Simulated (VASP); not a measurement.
# Zn3CdSe4 in VASP: a series of runs

The runs below take Zn3CdSe4 through single point, with PBEsol.

All numbers are computed with VASP 6.6.1; they aren't measurements. Logs are shortened: lines on timing, memory, paths and dates and some standing lists are left out, and cuts for length are marked.

## 1. The cell of the first run

The typed cell holds 8 atoms: a = 6.655 Å, b = 4.060 Å, c = 7.027 Å, α = 90.00°, β = 90.06°, γ = 90.00°.

## 2. Single point, PBEsol

INCAR

```
SYSTEM = Zn3CdSe4
PREC = Accurate
ENCUT = 500
EDIFF = 1E-6
ISMEAR = -1
SIGMA = 0.05
LREAL = .False.
LASPH = .True.
NELM = 120
ALGO = Normal
ISIF = 2
LWAVE = .False.
LCHARG = .False.
GGA = PS
NBANDS = 46
GGA_COMPAT = .False.
```

KPOINTS

```
Automatic mesh
0
Gamma
  4 4 4
  0 0 0
```

POSCAR

```
Zn3CdSe4
1.0
    6.6547964500     -0.0002023988     -0.0015291806
    0.0000789304      4.0597505281      0.0001569065
   -0.0061174655     -0.0002585414      7.0273220037
Zn Cd Se
3 1 4
Direct
    0.4942350549      0.4857316575      0.1659732902
   -0.0026044067      0.4857264796      0.8372625776
   -0.0043868699     -0.0142139136      0.3265510467
    0.4916706148     -0.0143455696      0.6612619900
    0.0988928290     -0.0142643678      0.6636227272
    0.1253252972      0.4857772151      0.1670189678
    0.6319975115      0.4856657292      0.8483093822
    0.6271214673     -0.0142608272      0.3141342742
```

Potentials or basis: VASP PAW PBE potentials, release 64 (Zn, Cd, Se).

Command:

```bash
> cat potpaw_PBE.64/Zn/POTCAR potpaw_PBE.64/Cd/POTCAR potpaw_PBE.64/Se/POTCAR > POTCAR
> mpirun -np 1 vasp_std > vasp.out
```

OUTCAR:

```text
SYSTEM = Zn3CdSe4
   PREC = Accurate
   ENCUT = 500
   EDIFF = 1E-6
   ISMEAR = -1
   LREAL = .False.
   LASPH = .True.
   NELM = 120
   ISIF = 2
   GGA = PS

 ion  position               nearest neighbor table
   1  0.494  0.486  0.166-   7 2.41   8 2.45   8 2.45   6 2.46
   2  0.997  0.486  0.837-   7 2.43   5 2.46   5 2.46   6 2.47
   3  0.996  0.986  0.327-   8 2.45   5 2.47   6 2.47   6 2.47
   4  0.492  0.986  0.661-   7 2.59   7 2.59   8 2.60   5 2.61
   5  0.099  0.986  0.664-   2 2.46   2 2.46   3 2.47   4 2.61
   6  0.125  0.486  0.167-   1 2.46   2 2.47   3 2.47   3 2.47
   7  0.632  0.486  0.848-   1 2.41   2 2.43   4 2.59   4 2.59
   8  0.627  0.986  0.314-   1 2.45   1 2.45   3 2.45   4 2.60

  LATTYP: Found a simple monoclinic cell.
 ALAT       =     7.0273246712
 B/A-ratio  =     0.5777092595
 C/A-ratio  =     1.3764822992
 COS(beta)  =    -0.7257325568

  Lattice vectors:

 A1 = (  -0.0061174655,  -0.0002585414,   7.0273220037)
 A2 = (   0.0000789304,   4.0597505281,   0.0001569065)
 A3 = (  -6.6486789845,   0.0004609402,  -7.0257928231)

Analysis of symmetry for initial positions (statically):
=====================================================================
 Subroutine PRICEL returns:
 Original cell was already a primitive cell.

 Routine SETGRP: Setting up the symmetry group for a
 simple monoclinic supercell.

 Subroutine GETGRP returns: Found  1 space group operations
 (whereof  1 operations were pure point group operations)
 out of a pool of  4 trial point group operations.

The static configuration has the point symmetry C_1 .

Analysis of symmetry for dynamics (positions and initial velocities):
=====================================================================
 Subroutine PRICEL returns:
 Original cell was already a primitive cell.

 Routine SETGRP: Setting up the symmetry group for a
 simple monoclinic supercell.

 Subroutine GETGRP returns: Found  1 space group operations
 (whereof  1 operations were pure point group operations)
 out of a pool of  4 trial point group operations.

The dynamic configuration has the point symmetry C_1 .

 Subroutine INISYM returns: Found  1 space group operations
 (whereof  1 operations are pure point group operations),
 and found     1 'primitive' translations

[... 109 lines left out ...]
   NSW    =      0    number of steps for IOM
   IBRION =     -1    ionic relax: 0-MD 1-quasi-New 2-CG
   NFREE  =      0    steps in history (QN), initial steepest desc. (CG)
   ISIF   =      2    stress and relaxation
   ISYM   =      2    0-nonsym 1-usesym 2-fastsym
   POTIM  = 0.5000    time-step for ionic-motion
   TEBEG  =    0.0;   TEEND  =   0.0 temperature during run
   PSTRESS=    0.0 pullay stress
   NELECT =      72.0000    total number of electrons
   NUPDOWN=      -1.0000    fix difference up-down
   EMIN   =  10.00;   EMAX   =-10.00  energy-range for DOS
   EFERMI =   0.00;   METHOD = LEGACY
   ISMEAR =    -1;   SIGMA  =   0.05  broadening in eV -4-tet -1-fermi 0-gaus
   EFERMI_NEDOS =   21; number of points for ismear=-14 and -15
   IALGO  =     38    algorithm
   IMIX   =      4    mixing-type and parameters
     AMIX     =   0.40;   BMIX     =  1.00
     AMIX_MAG =   1.60;   BMIX_MAG =  1.00
  volume/ion in A,a.u.               =      23.73       160.15
  Fermi-wavevector in a.u.,A,eV,Ry     =   1.184980  2.239288 19.104997  1.404178
  Thomas-Fermi vector in A             =   2.321183
   LORBIT       =      0    0 simple, 1 ext, 2 COOP (PROOUT), +10 PAW based schemes
   GGA     = PS    functional components
   LHFCALC =     F    Hartree Fock is set to
   AEXX    =    0.0000 exact exchange contribution
   IVDW    =     0    specifies the selected vdW correction
   LEPSILON=     F    determine dielectric tensor
   LRPA    =     F    only Hartree local field effects (RPA)
 non-spin polarized calculation
  energy-cutoff  :      500.00
  volume of cell :      189.86
 maximum number of plane-waves:      4852
 NGX is ok and might be reduce to    50
   NGX = 25   NGY = 15   NGZ = 25

 number of electron      71.9999989 magnetization

 Free energy of the ion-electron system (eV)
  ---------------------------------------------------
  ext. energy  EPLUGINS =         0.00000000
  ---------------------------------------------------
  free energy    TOTEN  =       -26.32209810 eV

  energy without entropy =      -26.32209442  energy(sigma->0) =      -26.32209626

 E-fermi :   1.9924     XC(G=0):  -9.4723

 val. band max:        1.5045889553   @ k =   0.0000   0.0000   0.0000
 cond. band min:       2.4489089666   @ k =   0.0000   0.0000   0.0000
 fundamental gap:      0.9443200112
 Fermi energy:         1.9923850203

 k-point     1 :       0.0000    0.0000    0.0000
  band No.  band energies     occupation
      1     -11.7763      2.00000
      2     -11.0916      2.00000
      3     -11.0138      2.00000
      4     -10.8076      2.00000
      5      -6.4435      2.00000
      6      -6.3456      2.00000
[... 1165 lines left out ...]
     45       7.5779      0.00000
     46       7.7265      0.00000

 [... further k-points ...]

------------------------ aborting loop because EDIFF is reached ----------------------------------------

  FORCE on cell =-STRESS in cart. coord.  units (eV):
  Direction    XX          YY          ZZ          XY          YZ          ZX
  --------------------------------------------------------------------------------------
  -------------------------------------------------------------------------------------
  Total        0.3381119      0.3562812      0.3406635     -0.0002965      0.0000500      0.0011615
  in kB        2.8532985      3.0066277      2.8748309     -0.0025024      0.0004217      0.0098022
  external PRESSURE =       2.9115857 kB  Pullay stress =       0.0000000 kB

 VOLUME and BASIS-vectors are now :
 -----------------------------------------------------------------------------
  energy-cutoff  :      500.00
  volume of cell :      189.86
      direct lattice vectors                 reciprocal lattice vectors
     6.654796450 -0.000202399 -0.001529181     0.150267586 -0.000002927  0.000130812
     0.000078930  4.059750528  0.000156907     0.000007494  0.246320554  0.000009069
    -0.006117465 -0.000258541  7.027322004     0.000032699 -0.000005500  0.142301747

 POSITION                                       TOTAL-FORCE (eV/Angst)
 -----------------------------------------------------------------------------------
      3.28806      1.97181      1.16567        -0.001813     -0.000712     -0.000310
      6.63238      1.97151      5.88226         0.002621      0.000053      0.004822
      6.62368      4.00176      2.29341         0.001237     -0.000469     -0.002089
      3.26800      4.00124      4.64630        -0.008118      0.000666     -0.003469
      0.65413      4.00165      4.66349        -0.015640      0.000006     -0.000644
      0.83303      1.97207      1.17358        -0.000098      0.000169      0.001060
      4.20066      1.97133      5.96045         0.015147      0.000261      0.018670
      4.17152      4.00165      2.20672         0.006664      0.000027     -0.018040
 -----------------------------------------------------------------------------------
    total drift:                                0.001381     -0.001563      0.000386

  FREE ENERGIE OF THE ION-ELECTRON SYSTEM (eV)
  ---------------------------------------------------
  free  energy   TOTEN  =       -26.3220981017 eV

  energy  without entropy=      -26.3220944188  energy(sigma->0) =      -26.32209626
```

stdout:

```text
POSCAR found type information on POSCAR ZnCdSe
 POSCAR found :  3 types and       8 ions
 scaLAPACK will be used
 -----------------------------------------------------------------------------
|                                                                             |
|                                                                             |
|     You enforced a specific xc type in the INCAR file but a different       |
|     I HOPE YOU KNOW WHAT YOU ARE DOING!                                     |
|                                                                             |
 -----------------------------------------------------------------------------

 LDA part: xc-table for (Slater+PW92), standard interpolation
 POSCAR, INCAR and KPOINTS ok, starting setup
 FFT: planning ... GRIDC
 FFT: planning ... GRID_SOFT
 FFT: planning ... GRID
 WAVECAR not read
 entering main loop
```

Wall time 6.8 min (1 thread of Oxide Virtual Turin-like, shared host); peak memory 0.39 GiB.

What came out:

```
Free energy            : -26.3221 eV
Pressure               : 0.3 GPa
Largest force          : 0.024 eV/Å
Band gap on the k mesh : 0.94 eV
```

Forces in eV/Å, atoms in the order of the input:
```
Zn  -0.002 -0.001  0.000
Zn   0.003  0.000  0.005
Zn   0.001  0.000 -0.002
Cd  -0.008  0.001 -0.003
Se  -0.016  0.000 -0.001
Se   0.000  0.000  0.001
Se   0.015  0.000  0.019
Se   0.007  0.000 -0.018
```

Caveat: the PAW data sets were made with another functional, which shifts forces and pressure a little.

## 3. Single point, PBEsol

INCAR

```
ALGO = Normal
EDIFF = 1E-6
ENCUT = 500
GGA = PS
GGA_COMPAT = F
ISIF = 2
ISMEAR = -1
LASPH = T
LCHARG = T
LELF = T
LREAL = F
LVHAR = T
LWAVE = F
NBANDS = 46
NELM = 120
PREC = Accurate
SIGMA = 0.03
```

KPOINTS

```
k-points
0
Gamma
  4 6 4
```

POSCAR

```
Zn3CdSe4
1.0
    6.6598545174      0.0000000000     -0.0019021459
    0.0000000000      4.0436629193      0.0000000000
   -0.0064797672      0.0000000000      7.0431812569
Zn Cd Se
3 1 4
Direct
    0.4970099516      0.5000000000      0.1682623363
   -0.0001256171      0.5000000000      0.8389290098
   -0.0016900889      0.0000000000      0.3280011873
    0.4940221755      0.0000000000      0.6635796228
    0.1015852409      0.0000000000      0.6646282737
    0.1281616352      0.5000000000      0.1679841506
    0.6347572668      0.5000000000      0.8513143560
    0.6298784359      0.0000000000      0.3173020635
```

Potentials or basis: VASP PAW PBE potentials, release 64 (Zn, Cd, Se).

Command:

```bash
> cat potpaw_PBE.64/Zn/POTCAR potpaw_PBE.64/Cd/POTCAR potpaw_PBE.64/Se/POTCAR > POTCAR
> mpirun -np 1 vasp_std > vasp.out
```

It took 6.7 min on 1 thread of Oxide Virtual Turin-like, shared host; peak memory 0.42 GiB.

The run converged. Its results:

| Item | Value |
| --- | --- |
| Free energy | -26.3623 eV |
| Pressure | 0.3 GPa |
| Largest force | 0.023 eV/Å |
| Band gap on the k mesh | 0.93 eV |

Forces on the atoms (eV/Å):
```
Zn  -0.002  0.000  0.001
Zn   0.002  0.000  0.000
Zn   0.001  0.000  0.000
Cd  -0.006  0.000 -0.003
Se  -0.017  0.000 -0.002
Se   0.000  0.000  0.000
Se   0.014  0.000  0.018
Se   0.007  0.000 -0.015
```

Levels at points of the mesh, in eV from the valence-band top:
| k point | band 33 | band 34 | band 35 | band 36 | band 37 | band 38 | band 39 | band 40 |
| --- | --- | --- | --- | --- | --- | --- | --- | --- |
| (0.00, 0.00, 0.00) | -0.83 | -0.20 | -0.06 | 0.00 | 0.93 | 2.15 | 2.96 | 3.37 |
| (0.50, 0.00, 0.00) | -0.72 | -0.67 | -0.41 | -0.31 | 2.31 | 2.60 | 2.70 | 2.97 |
| (0.00, 0.50, 0.00) | -1.77 | -1.64 | -1.63 | -1.60 | 4.03 | 4.15 | 4.37 | 4.50 |
| (0.50, 0.50, 0.00) | -1.71 | -1.60 | -1.50 | -1.23 | 3.45 | 3.49 | 3.73 | 3.79 |
| (0.00, 0.00, 0.50) | -0.76 | -0.72 | -0.64 | -0.31 | 2.78 | 2.97 | 3.18 | 3.57 |
| (0.50, 0.00, 0.50) | -1.30 | -1.29 | -1.26 | -0.70 | 3.15 | 3.28 | 3.39 | 3.88 |
| (0.00, 0.50, 0.50) | -1.76 | -1.72 | -0.95 | -0.89 | 2.86 | 2.91 | 3.21 | 3.51 |
| (0.50, 0.50, 0.50) | -1.73 | -1.52 | -1.49 | -1.41 | 2.56 | 2.69 | 2.77 | 2.84 |

Caveat: the PAW data sets were made with another functional, which shifts forces and pressure a little.
